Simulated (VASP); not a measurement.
```xyz
2
Lattice="0.0000 2.2480 2.2480 2.2480 0.0000 2.2480 2.2480 2.2480 0.0000" Properties=species:S:1:pos:R:3 pbc="T T T"
Ga     0.0000     0.0000     0.0000
N      3.3720     3.3720     3.3720
```

Method: PBEsol GGA, VASP's PBE PAW potentials (set 64) (plane waves; VASP 6.6.1). Settings: 650 eV cut-off, 9×9×9 Γ-centred mesh, Gaussian smearing of 0.050 eV, potentials Ga_d N.

Problem. Give the elastic stiffness tensor with the ions relaxed (GPa, in the frame of the cell).

Solution. 
|  | xx | yy | zz | yz | xz | xy |
|---|---|---|---|---|---|---|
| xx | 270 | 146 | 146 | 0.0 | 0.0 | 0.0 |
| yy | 146 | 270 | 146 | 0.0 | 0.0 | 0.0 |
| zz | 146 | 146 | 270 | 0.0 | 0.0 | 0.0 |
| yz | 0.0 | 0.0 | 0.0 | 153 | 0.0 | 0.0 |
| xz | 0.0 | 0.0 | 0.0 | 0.0 | 153 | 0.0 |
| xy | 0.0 | 0.0 | 0.0 | 0.0 | 0.0 | 153 |

Problem. Predict the Hill bulk modulus, Hill shear modulus, Young's modulus, Poisson's ratio.

Solution. 
```json
{
  "hill_bulk_modulus": "187 GPa",
  "hill_shear_modulus": "107 GPa",
  "Young's modulus": "269 GPa",
  "Poisson's ratio": "0.261"
}
```

The structure comes from a computed database's GaN entry (F-43m); how it stands against other phases isn't given here. It was relaxed first.
